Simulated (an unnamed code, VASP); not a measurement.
## Cross-check of TaS2 (1T-TaS2 monolayer) between VASP and the unnamed code

Aim: how closely do two programs agree when they are given the same cell, functional and k mesh? Of the first pair: The structure shown is the start of the unnamed-code relaxation below; VASP solves that cell, so the two are compared at the walk's first step.

Main program and level: unnamed code; plane waves, with VASP 6.6.1 beside it; PBE with D3(BJ).

**1. Set-up**

The cell holds 3 atoms: 2 S and 1 Ta. Cell: a = 3.340 Å, b = 3.340 Å, c = 30.776 Å, α = 90.0°, β = 90.0°, γ = 120.0°. Vacuum lies along c. The height across the vacuum is the one that the program set for its solve, not the one typed.

**2. The unnamed code: relaxation, PBE with D3(BJ)**

The unnamed code runs on its default PAW (the set named soft_2) files.

The two programs are compared at the cell with which this relaxation starts, whose forces are those of its first step.

input.yaml reads:

```yaml
crystal:
  lattice:
    - [3.34, 0.0, 0.0]
    - [-1.67, 2.8925248486, 0.0]
    - [0.0, 0.0, 21.4879602444]
  atoms:
    - { symbol: S, position: [0.6666666667, 0.3333333333, 0.4188391964] }
    - { symbol: Ta, position: [0.0, 0.0, 0.5] }
    - { symbol: S, position: [0.3333333333, 0.6666666667, 0.5811608036] }
  periodic: [true, true, false]
kpoints:
  mp_grid: { grid: [12, 12, 1] }
hamiltonian:
  xc: pbe
  dispersion: d3bj
scf:
  occupations: { method: fermi_dirac, width: 0.05 }
  convergence: { dr2_threshold: 1.0e-09 }
relax:
  f_tol: 0.004
  max_steps: 90
  cell: {}
output:
  write_potential: true
  write_density: true
  volumetric_format: npy
```

Launch:

```bash
$ dft run input.yaml --threads 2 --pin off --max-ram 3072MiB --backend cpu --events-out ev --progress --plain --runs-dir out
```

Numbers of over 12 decimals in the logs are rounded to 6 here.

Output:

```text
Warning: crystal.periodic: the lattice vector that does not repeat stood 0.000° off the slab's normal, 21.488 Å along it as the deck builds it. The run solves the slab on a vector along the normal, 30.776 Å long, with every atom where it was (on the deck's vector they left 18.00 Å outside them, and the widest stretch free of ions among them is 1.74 Å). A fractional position that the run reports is one of the run's ce [...]
Warning: relax.cell: scf.convergence.dr2_threshold = 1e-9 eV is looser than the 1.64903054609e-10 eV advised for a relaxation that steers and ends on the stress (1e-10 eV for each atom of the cell: 3, times the square of relax.cell.stress_2d_tol = 0.05 N/m over 13.5 Å (the atoms' height at the walk's start and 5 Å past either face), 3.707e-2 GPa, over a crystal's default 0.05). What an SCF threshold leaves in a stress goes as its square root, and in the free energy as the threshold itself, and one threshold admits the most on a small cell: [figures from the program's tests cut] Set scf.convergence.dr2_threshold to 1.64903054609e-10 eV or tighter. [rest of the remark cut]
crystal.periodic: the lattice vector that does not repeat stood 0.000° off the slab's normal, 21.488 Å along it as the deck builds it. The run solves the slab on a vector along the normal, 30.776 Å long, with every atom where it was (on the deck's vector they left 18.00 Å outside them, and the widest stretch free of ions among them is 1.74 Å). A fractional position that the run reports is one of the run's cell, which [...]
Engine: dft, aarch64-unknown-linux-gnu
Pseudopotentials: kind: paw
Pseudopotential: S, paw, valence charge 6, recommended cutoff 420 eV (normal), S.paw
Pseudopotential: Ta, paw, valence charge 13, recommended cutoff 420 eV (normal), Ta.paw
Functional definition: PBE
  parameter kappa = 0.804
  parameter beta = 0.066725
  exchange = pbe_x(kappa = kappa, mu = beta*pi^2/3)
  correlation = pbe_c(beta = beta)
Crystal: 3 atoms, lattice volume = 297.327 Å³
Basis set: ecut = 420 eV, 5911 PW (Γ), exchange–correlation on 48×48×432 points (8 copies of the dense FFT grid, shifted against one another)
Bands: 17, of which v1, the nominal top of the filled ones, is band 13 counted from 1 (12 counted from 0)
Symmetry: 12 space group operations
Space group: P-3m1 (ITA 164), of the structure as read, at distance tolerance 6.7e-5 Å
k-points: 19 of 144
[...]
SCF iter   2: F=—  HF=-11740.355056 eV  |F-HF|=—  |Δ(HF+E_count)|=   4.73e-2  Δρ=3.01e-3  dr2=7.27e-2  ethr=1.06e-3  ⟨swp⟩=3.8  Hψ=700  notcnv=0
SCF iter   3: F=—  HF=-11740.344247 eV  |F-HF|=—  |Δ(HF+E_count)|=   1.08e-2  Δρ=6.54e-4  dr2=2.63e-3  ethr=2.91e-4  ⟨swp⟩=3.2  Hψ=694  notcnv=0
SCF iter   4: F=—  HF=-11740.344189 eV  |F-HF|=—  |Δ(HF+E_count)|=   5.81e-5  Δρ=2.07e-4  dr2=1.50e-4  ethr=1.05e-5  ⟨swp⟩=3.6  Hψ=720  notcnv=0  defer=1
SCF iter   5: F=—  HF=-11740.344240 eV  |F-HF|=—  |Δ(HF+E_count)|=   5.06e-5  Δρ=5.27e-5  dr2=6.90e-6  ethr=6.00e-7  ⟨swp⟩=3.1  Hψ=641  notcnv=0  defer=1
SCF iter   6: F=—  HF=-11740.344154 eV  |F-HF|=—  |Δ(HF+E_count)|=   8.52e-5  Δρ=1.07e-5  dr2=3.08e-7  ethr=2.76e-8  ⟨swp⟩=3.4  Hψ=682  notcnv=0  defer=1
SCF iter   7: F=—  HF=-11740.344152 eV  |F-HF|=—  |Δ(HF+E_count)|=   2.47e-6  Δρ=2.55e-6  dr2=1.34e-8  ethr=1.23e-9  ⟨swp⟩=3.4  Hψ=758  notcnv=0  defer=1
SCF iter   8: F=-11740.344152 eV  HF=-11740.344152 eV  |F-HF|=5.38e-9  |Δ(HF+E_count)|=   7.59e-8  Δρ=3.86e-7  dr2=3.31e-10  ethr=4.00e-12  ⟨swp⟩=14.2  Hψ=2974  notcnv=0
SCF 2 converged in 8 iterations: F = -11740.344152 eV  dr2 = 3.31e-10
relax step   2: F+E_penalty+E_count = -11740.34415198 eV  Δ(F+E_penalty+E_count) = -5.612e-1 eV  max|allowed force component| = 3.502e-2 eV/Å  Δτ_max = 0.1985 Å  P = +0.723 N/m  Ω = 295.291 Å³  energy of the carried Pulay correction = +5.417e-5 eV  fix = [c, alpha, beta]  reactions: c +0.000 N/m  (8 SCF iters, accepted)
[...]
relax step   3: F+E_penalty+E_count = -11740.34605734 eV  Δ(F+E_penalty+E_count) = -1.905e-3 eV  max|allowed force component| = 1.881e-2 eV/Å  Δτ_max = 0.0038 Å  P = -0.042 N/m  Ω = 298.284 Å³  energy of the carried Pulay correction = -2.532e-5 eV  fix = [c, alpha, beta]  reactions: c -0.000 N/m  (7 SCF iters, accepted)
[...]
relax step   4: F+E_penalty+E_count = -11740.34607849 eV  Δ(F+E_penalty+E_count) = -2.115e-5 eV  max|allowed force component| = 2.934e-3 eV/Å  Δτ_max = 0.0014 Å  P = +0.004 N/m  Ω = 298.310 Å³  energy of the carried Pulay correction = -2.601e-5 eV  fix = [c, alpha, beta]  reactions: c +0.000 N/m  (5 SCF iters, accepted)
[...]
relax step   5: F+E_penalty+E_count = -11740.34610910 eV  Δ(F+E_penalty+E_count) = -3.061e-5 eV  max|allowed force component| = 2.932e-3 eV/Å  Δτ_max = 0.0000 Å  P = +0.006 N/m  Ω = 298.310 Å³  fix = [c, alpha, beta]  reactions: c +0.000 N/m  stress off target by 6.16e-3 N/m on what of the cell is left free  SCF on the basis re-selected at this cell (its energy is not comparable with the rows above)  (3 SCF iters)
basis re-selected at this cell: Δ(F+E_penalty+E_count) = -3.061e-5 eV, ΔP = +0.002 N/m vs the last step (what re-selecting the basis moved, of the pressure what is left beyond the Pulay correction that the steps carried, after the strain that the cell walked since its last selection, with what the two solves' SCF thresholds leave and, on support functions, any second-order correction that the steps lacked; it is no m [...]
SCF converged after 3 iterations
Free energy (F): -11740.346109 eV
Harris-Foulkes:  -11740.346109 eV  (|F-HF|=1.96e-9)
Internal energy: -11740.332824 eV  (E = F + TS)
E sigma→0 (E₀):  -11740.339467 eV
Entropy (-TS):   -0.013285 eV (-4.428 meV/atom)
Fermi energy:    -5.027234 eV
--- Per-component energies (eV) ---
  E_band       = -576.985992
  E_kinetic    = 579.857939
  E_local      = -37861.442632  (includes V_loc(G=0)·N_el)
  E_nonlocal   = 71.104162
  E_hartree    = 18567.894468
  E_xc         = -413.061670
  E_vxc        = -379.380292  (∫ρ·V_xc dr)
  E_paw        = -9597.177702  (= ΣΔE_a)
  E_vpaw       = -122.915465  (= ΣTr[D̂ρ^β])
  E_aug_tail   = 0.000151  (compensation charges beyond the density's cutoff)
  E_ewald      = 16913.347217
  E_disp       = -0.854759  (pairwise vdW)
  E_smearing   = -0.013285  (= −TS)
  E_closure    = 0.000000  (closes the sum)
  Σ components = -11740.346109   (vs F -11740.346109, Δ=0.00e0)
--- Forces (eV/Å), atoms counted from 1 ---
  atom   1  S      0.00000000     0.00000000    -0.00293224
  atom   2  Ta     0.00000000     0.00000000     0.00000000
  atom   3  S      0.00000000    -0.00000000     0.00293224
  max |Σ_I F_I| component: 5.78e-19 eV/Å
--- 2D stress c σ (N/m, compression-positive) ---
        0.006160       0.000000       0.000000
        0.000000       0.006160       0.000000
        0.000000       0.000000       0.000000
  P = ½ c Tr σ = 0.0062 N/m
--- Band table (eV; the first three rows and the last of 19) ---
  k-point 0: bands = [... 9 lower, -7.7253, -5.7554, -5.7554, -4.9031, -4.9031, -4.6991, -1.0475, -1.0475]
  k-point 1: bands = [... 9 lower, -7.4387, -6.5691, -6.1685, -4.8912, -4.4644, -4.3591, -1.3897, -1.0784]
  k-point 2: bands = [... 9 lower, -7.9038, -7.1259, -6.6998, -5.1611, -3.8735, -3.8594, -1.7390, -1.0779]
  k-point 18: bands = [... 9 lower, -8.6768, -8.6768, -8.5171, -3.5784, -3.4166, -3.4166, -0.6354, -0.6354]
  the weakly bound empty levels are not read free of the cell's end (no_gap_told)
--- Relaxed structure (4 steps of the walk, 4 accepted, 1 SCFs on fresh bases) ---
  F+E_penalty+E_count = -11740.34610910 eV   max|allowed force component| = 2.932e-3 eV/Å   (the final SCF, on the basis selected at the relaxed cell)
  cell:  # Å, volume = 298.3100 Å³
    - [3.345516, 0, 0]
    - [-1.672758, 2.897302, 0]
    - [0, 0, 30.775920]
  atoms:
    - { symbol: S, position: [0.666667, 0.333333, 0.299057] }
    - { symbol: Ta, position: [0, 0, 0.349103] }
    - { symbol: S, position: [0.333333, 0.666667, 0.399150] }
```

Run time: 62 s. Hardware: 2 threads of Arm Neoverse N1, shared host.

**3. VASP: single point, PBE with D3(BJ), start cell, pair 1**

The same cell, functional, mesh and smearing now go to VASP, with its own data sets.

Lines of VASP's logs that name or quote its potential files are left out.

INCAR reads:

```
SYSTEM = TaS2
PREC = Accurate
ENCUT = 400
EDIFF = 1E-06
NELM = 120
ISMEAR = -1
SIGMA = 0.05
LREAL = .FALSE.
ALGO = Normal
GGA = PE
IVDW = 12
NBANDS = 17
LASPH = .TRUE.
LORBIT = 11
LWAVE = .FALSE.
LCHARG = .FALSE.
ISIF = 2
LDIPOL = .TRUE.
IDIPOL = 3
DIPOL = 0.5 0.5 0.349
LVHAR = .TRUE.
GGA_COMPAT = .FALSE.
NELMDL = -8
```

POSCAR reads:

```
TaS2
1.0
    3.3400000000      0.0000000000      0.0000000000
   -1.6700000000      2.8925250000      0.0000000000
    0.0000000000      0.0000000000     30.7759200000
S Ta
2 1
Direct
    0.6666666667      0.3333333333      0.2924364243
    0.3333333333      0.6666666667      0.4057704855
    0.0000000000      0.0000000000      0.3491034549
```

KPOINTS reads:

```
Automatic mesh
0
Gamma
12 12 1
0 0 0
```

The projector-augmented-wave data sets are S and Ta_pv (PBE family, release 64).

Launch:

```bash
$ mpirun -np 1 vasp_std
```

Output:

```text
[banner, memory and clock lines left out]
running    1 mpi-ranks, on    1 nodes
 distrk:  each k-point on    1 cores,    1 groups
 distr:  one band on    1 cores,    1 groups

 POSCAR found type information on POSCAR S Ta
 POSCAR found :  2 types and       3 ions
 LDA part: xc-table for (Slater+PW92), standard interpolation
 POSCAR, INCAR and KPOINTS ok, starting setup
 FFT: planning ... GRIDC
 FFT: planning ... GRID_SOFT
 FFT: planning ... GRID
 WAVECAR not read
 entering main loop
       N       E                     dE             d eps       ncg     rms          rms(c)
DAV:   1     0.116356356760E+03    0.11636E+03   -0.87851E+03   838   0.773E+02
DAV:   2    -0.108762384882E+02   -0.12723E+03   -0.12429E+03   899   0.174E+02
DAV:   3    -0.243305505720E+02   -0.13454E+02   -0.13295E+02   936   0.575E+01
DAV:   4    -0.245258372558E+02   -0.19529E+00   -0.19494E+00   929   0.841E+00
DAV:   5    -0.245309140396E+02   -0.50768E-02   -0.50699E-02   923   0.127E+00
DAV:   6    -0.245311274068E+02   -0.21337E-03   -0.21329E-03   923   0.253E-01
DAV:   7    -0.245311383451E+02   -0.10938E-04   -0.10937E-04   939   0.552E-02
DAV:   8    -0.245311388930E+02   -0.54798E-06   -0.54823E-06   842   0.119E-02    0.152E+01
DAV:   9    -0.229068842770E+02    0.16243E+01   -0.10911E+01   738   0.177E+01    0.852E+00
DAV:  10    -0.227771742824E+02    0.12971E+00   -0.35437E+00   785   0.861E+00    0.362E+00
DAV:  11    -0.226265096798E+02    0.15066E+00   -0.88114E-01   804   0.514E+00    0.851E-01
DAV:  12    -0.226251907655E+02    0.13189E-02   -0.28510E-02   713   0.110E+00    0.427E-01
DAV:  13    -0.226231044854E+02    0.20863E-02   -0.90985E-03   897   0.608E-01    0.988E-02
DAV:  14    -0.226228511369E+02    0.25335E-03   -0.11385E-03   933   0.217E-01    0.822E-02
[...]
DAV:  20    -0.226230381045E+02   -0.49695E-04   -0.52245E-06   860   0.134E-02    0.474E-03
DAV:  21    -0.226230622288E+02   -0.24124E-04   -0.13151E-06   750   0.510E-03    0.478E-03
DAV:  22    -0.226230755762E+02   -0.13347E-04   -0.14601E-06   714   0.588E-03    0.379E-03
DAV:  23    -0.226230842876E+02   -0.87114E-05   -0.37760E-07   656   0.223E-03    0.207E-03
DAV:  24    -0.226230869642E+02   -0.26766E-05   -0.79283E-08   586   0.127E-03    0.137E-03
DAV:  25    -0.226230895132E+02   -0.25490E-05   -0.11364E-07   616   0.126E-03    0.668E-04
DAV:  26    -0.226230908116E+02   -0.12984E-05   -0.29328E-08   583   0.529E-04    0.217E-04
DAV:  27    -0.226230915083E+02   -0.69666E-06   -0.13990E-08   527   0.341E-04
   1 F= -.23443607E+02 E0= -.23434811E+02  d E =-.175924E-01
```

Hardware: 1 MPI rank of AMD EPYC 7B13 (Zen 3), shared host.

(Continued in part 2 of 2.)

[Lines on the potential files, build, host, timing and source positions are cut from VASP's logs without a mark.]

[Logs are printed without paths, hosts, clocks, repeated set-up lines and the standing remarks that a program may print on its own settings, such as how far it seeks lower states.]

[Hosts, paths, dates, database ids (printed as entryN), source tags and the programs' standing remarks are cut or masked in the printed files.]

[VASP runs that did not converge can be left out without a line of their own.]
